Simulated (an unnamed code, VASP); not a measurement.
# SnO2 in two plane-wave programs, part 2 of 2

Wanted: the spread between two codes on one cell, functional and k mesh. Of the first pair: The structure shown is the end of the unnamed-code relaxation below.

VASP 6.6.1 and the unnamed code.

So far. Step 3 (VASP: single point, LDA, relaxed cell, pair 1): The run ends at a pressure of 0.13 GPa, with forces up to 0.073 eV/Å.

## Step 5: unnamed code: relaxation, LDA

Level of this step: the unnamed code beside VASP: Kohn-Sham DFT, plane waves, LDA (unnamed code).

The two programs are compared at the cell with which this relaxation starts, whose forces are those of its first step.

The structure compared here is the start of the unnamed-code relaxation; VASP solves that cell, so the two are compared at the walk's first step.

The input, input.yaml:

```yaml
crystal:
  lattice:
    - [3.32, 0.0, 0.0]
    - [-1.66, 2.8752, 0.0]
    - [0.0, 0.0, 20.0]
  atoms:
    - { symbol: Sn, position: [0.333333, 0.666667, 0.5] }
    - { symbol: O, position: [0.666667, 0.333333, 0.56125] }
    - { symbol: O, position: [0.666667, 0.333333, 0.43875] }
  periodic: [true, true, false]
kpoints:
  mp_grid: { grid: [9, 9, 1] }
hamiltonian:
  xc: lda
scf:
  occupations: { method: gaussian, width: 0.1 }
output:
  forces: true
  stress: true
  eigenvalues: true
relax:
  adjacent_minimum: "off"
  f_tol: 0.05
  max_steps: 80
  cell: { stress_2d_tol: 0.02 }
```

The run is started by

```
dft run input.yaml --threads 8 --pin off --max-ram 14336MiB --backend cpu --events-out ev --progress --plain --runs-dir out
```

Numbers of over 12 decimals in the logs are rounded to 6 here.

Log:

```text
[...]
--- Relaxed structure (7 steps of the walk, 7 accepted, 2 SCFs on fresh bases) ---
[...]
cell:  # Å, volume = 229.6420 Å³
    - [3.039621, 0.0, 0.0]
    - [-1.519810, 2.632389, 0.0]
    - [0.0, 0.0, 28.700000]
  atoms:
    - { symbol: Sn, position: [0.333333, 0.666667, 0.348432] }
    - { symbol: O, position: [0.666667, 0.333333, 0.390538] }
    - { symbol: O, position: [0.666667, 0.333333, 0.306326] }
[key lines of the parts left out:]
SCF converged after 6 iterations
Free energy (F): -6987.938546 eV
Fermi energy:    -8.449146 eV
P = ½ c Tr σ = -0.0157 N/m
```

Wall time 9 s (8 threads of Arm Neoverse V2, shared host); peak memory 0.61 GiB.

## Step 6: VASP: single point, LDA, start cell, pair 2

The same cell, functional (in two slightly different forms), mesh and smearing now go to VASP, with its own data sets.

The input, INCAR:

```
SYSTEM = SnO2
PREC = Accurate
ENCUT = 520
EDIFF = 1E-06
NELM = 120
ISMEAR = 0
SIGMA = 0.1
LREAL = .FALSE.
ALGO = Normal
GGA = PW92
NBANDS = 19
LORBIT = 11
LWAVE = .FALSE.
LCHARG = .FALSE.
ISIF = 2
LDIPOL = .TRUE.
IDIPOL = 3
DIPOL = 0.5 0.5 0.348
LVHAR = .TRUE.
LASPH = .TRUE.
GGA_COMPAT = .FALSE.
EFERMI = MIDGAP
NELMDL = -8
```

The input, POSCAR:

```
SnO2
1.0
    3.3199970000      0.0000000000      0.0000000000
   -1.6599990000      2.8752020000      0.0000000000
    0.0000000000      0.0000000000     28.7000000000
Sn O
1 2
Direct
    0.3333333758      0.6666665507      0.3484320557
    0.6666667091      0.3333332174      0.3911149826
    0.6666667091      0.3333332174      0.3057491289
```

The input, KPOINTS:

```
Automatic mesh
0
Gamma
9 9 1
0 0 0
```

The projector-augmented-wave data sets are Sn_d and O (LDA family, release 64).

The run is started by

```
mpirun -np 1 vasp_std
```

Log:

```text
[banner, memory and clock lines left out]
running    1 mpi-ranks, on    1 nodes
[...]
[... a notice as in an earlier step ...]

 LDA part: xc-table for (Slater(with rela. corr.)+PW92), standard interpolation
 POSCAR, INCAR and KPOINTS ok, starting setup
[...]
entering main loop
       N       E                     dE             d eps       ncg     rms          rms(c)
DAV:   1     0.222405986811E+03    0.22241E+03   -0.11526E+04   544   0.110E+03
DAV:   2     0.154855952891E+02   -0.20692E+03   -0.20152E+03   623   0.260E+02
DAV:   3    -0.199612123008E+02   -0.35447E+02   -0.34736E+02   542   0.124E+02
DAV:   4    -0.211559497384E+02   -0.11947E+01   -0.11936E+01   591   0.279E+01
[...]
DAV:  22    -0.181456526633E+02   -0.11215E-05   -0.44754E-08   383   0.121E-03    0.205E-04
DAV:  23    -0.181456538648E+02   -0.12015E-05   -0.31624E-08   373   0.731E-04    0.212E-04
DAV:  24    -0.181456540701E+02   -0.20529E-06   -0.61889E-09   362   0.642E-04
   1 F= -.18145654E+02 E0= -.18143709E+02  d E =-.388957E-02
```

Hardware: 1 MPI rank of Intel Xeon Platinum 8488C (Sapphire Rapids), shared host.

From OUTCAR (step 6):

```text
  Total       -7.9170503     -7.9170518     -1.6783375      0.0000014      0.0000000      0.0000000
  in kB      -46.3005381    -46.3005464     -9.8152626      0.0000081      0.0000000      0.0000000
  external PRESSURE =     -34.1387824 kB  Pullay stress =       0.0000000 kB

 POSITION                                       TOTAL-FORCE (eV/Angst)
 -----------------------------------------------------------------------------------
      0.00000      1.91680     10.00000         0.000000     -0.000000     -0.000000
      1.66000      0.95840     11.22500        -0.000000      0.000000     -0.662660
      1.66000      0.95840      8.77500        -0.000000      0.000000      0.662660
 -----------------------------------------------------------------------------------
    total drift:                               -0.000884      0.000874     -0.000039

  FREE ENERGIE OF THE ION-ELECTRON SYSTEM (eV)
  ---------------------------------------------------
  free  energy   TOTEN  =       -18.1456540701 eV

  energy  without entropy=      -18.1417645030  energy(sigma->0) =      -18.14370929

[... 3 further parts left out ...]
[key lines of the parts left out:]
E-fermi :  -6.2688
```

The run ends at a pressure of -3.41 GPa, with forces up to 0.66 eV/Å.

## Step 7: Side by side

What differs besides the data sets and the points named for the pairs above, as far as they apply: the unnamed code takes its cutoff from its data sets, VASP runs at 520 eV. Total energies have different zeros and are not compared.

Forces (eV/Å; atoms numbered as in POSCAR):

| atom | unnamed code x, y, z | VASP x, y, z |
| --- | --- | --- |
| Sn1 | 0.000, 0.000, 0.000 | 0.000, 0.000, 0.000 |
| O2 | 0.000, 0.000, -0.696 | 0.000, 0.000, -0.663 |
| O3 | 0.000, 0.000, 0.696 | 0.000, 0.000, 0.663 |

The forces differ by 16 meV/Å r.m.s., which is 5.0 % of the r.m.s. force of 0.312 eV/Å (both taken over all components). Where the cell holds vacuum, a pressure given here is an average over it and none of the material.

## Step 8: unnamed code: relaxation, LDA

This run makes the geometry at which the two programs are then compared.

The structure compared here is the end of the unnamed-code relaxation.

This is the run of step 5 again, met here at its other cell.

## Step 9: VASP: single point, LDA, relaxed cell, pair 3

The same cell, functional (in two slightly different forms), mesh and smearing now go to VASP, with its own data sets.

INCAR is that of step 6.

The input, POSCAR:

```
SnO2
1.0
    3.0396207072      0.0000000000      0.0000000000
   -1.5198103536      2.6323887503      0.0000000000
    0.0000000000      0.0000000000     28.7000000000
Sn O
1 2
Direct
    0.3333333333      0.6666666667      0.3484320557
    0.6666666666      0.3333333334      0.3905383305
    0.6666666666      0.3333333334      0.3063257808
```

KPOINTS is that of step 6.

The run is started by

```
mpirun -np 1 vasp_std
```

Log:

```text
[... set-up lines as in an earlier step ...]
 entering main loop
       N       E                     dE             d eps       ncg     rms          rms(c)
DAV:   1     0.234519206454E+03    0.23452E+03   -0.11900E+04   536   0.113E+03
DAV:   2     0.961577656337E+01   -0.22490E+03   -0.21795E+03   638   0.278E+02
DAV:   3    -0.208872036256E+02   -0.30503E+02   -0.29947E+02   547   0.126E+02
DAV:   4    -0.218728977594E+02   -0.98569E+00   -0.98487E+00   664   0.271E+01
[...]
DAV:  20    -0.188986354441E+02   -0.31805E-05   -0.38473E-07   476   0.707E-03    0.701E-04
DAV:  21    -0.188986368360E+02   -0.13920E-05   -0.99803E-08   462   0.197E-03    0.182E-04
DAV:  22    -0.188986371241E+02   -0.28808E-06   -0.20423E-08   449   0.130E-03
   1 F= -.18898637E+02 E0= -.18898637E+02  d E =-.111728E-06
```

OUTCAR, selected parts (step 9):

```text
  Total        0.2188612      0.2188612      0.1220192      0.0000000      0.0000000     -0.0000000
  in kB        1.5269613      1.5269613      0.8513097      0.0000000      0.0000000     -0.0000000
  external PRESSURE =       1.3017441 kB  Pullay stress =       0.0000000 kB

 POSITION                                       TOTAL-FORCE (eV/Angst)
 -----------------------------------------------------------------------------------
     -0.00000      1.75493     10.00000         0.000000     -0.000000      0.000000
      1.51981      0.87746     11.20845         0.000000      0.000000      0.073031
      1.51981      0.87746      8.79155        -0.000000      0.000000     -0.073031
 -----------------------------------------------------------------------------------
    total drift:                                0.000000     -0.000000     -0.000068

  FREE ENERGIE OF THE ION-ELECTRON SYSTEM (eV)
  ---------------------------------------------------
  free  energy   TOTEN  =       -18.8986371241 eV

  energy  without entropy=      -18.8986370124  energy(sigma->0) =      -18.89863707

[... 2 parts as in an earlier step ...]

[... 1 further part left out ...]
[key lines of the parts left out:]
E-fermi :  -6.1762
```

The run ends at a pressure of 0.13 GPa, with forces up to 0.073 eV/Å.

## Step 10: Comparison

Both answers:

| quantity | unnamed code | VASP | difference |
| --- | --- | --- | --- |
| gap on the k mesh (eV) | 0.660 | 0.632 | +0.028 |

Forces (eV/Å; atoms numbered as in POSCAR):

| atom | unnamed code x, y, z | VASP x, y, z |
| --- | --- | --- |
| Sn1 | 0.000, 0.000, 0.000 | 0.000, 0.000, 0.000 |
| O2 | 0.000, 0.000, 0.000 | 0.000, 0.000, 0.073 |
| O3 | 0.000, 0.000, 0.000 | 0.000, 0.000, -0.073 |

The forces differ by 35 meV/Å r.m.s., where the r.m.s. force is 0.000 eV/Å in the unnamed code and 0.034 eV/Å in VASP: the atoms lie near their places of rest in the unnamed code, so a percentage would say little (all taken over all components). A gap on the mesh is an upper bound, since the band edges may lie between its points. Where the cell holds vacuum, a pressure given here is an average over it and none of the material.

## Step 11: Outcome

```json
{
 "r.m.s. force difference (single point, LDA, relaxed cell, pair 1)": "35 meV/Å",
 "r.m.s. force difference (single point, LDA, start cell, pair 2)": "5.0 % of the r.m.s. force",
 "r.m.s. force difference (single point, LDA, relaxed cell, pair 3)": "35 meV/Å"
}
```

**Reading.** The r.m.s. force difference is 35 meV/Å (single point, LDA, relaxed cell, pair 3), beyond the 12 meV/Å picked in this series as the mark of a large difference. What causes the difference of the single point, LDA, relaxed cell, pair 1 pair stays open here. What causes the difference of the single point, LDA, start cell, pair 2 pair stays open here. What causes the difference of the single point, LDA, relaxed cell, pair 3 pair stays open here. Pairs 1 and 3 hold one cell, so they aren't independent. Such differences can come from data sets, numerical settings and the points named under the comparisons, not from the functional's error against experiment.

[Lines on the potential files, build, host, timing and source positions are cut from VASP's logs without a mark.]

[Logs are printed without paths, hosts, clocks, repeated set-up lines and the standing remarks that a program may print on its own settings, such as how far it seeks lower states.]

[Hosts, paths, dates, database ids (printed as entryN), source tags and the programs' standing remarks are cut or masked in the printed files.]

[VASP runs that did not converge can be left out without a line of their own.]
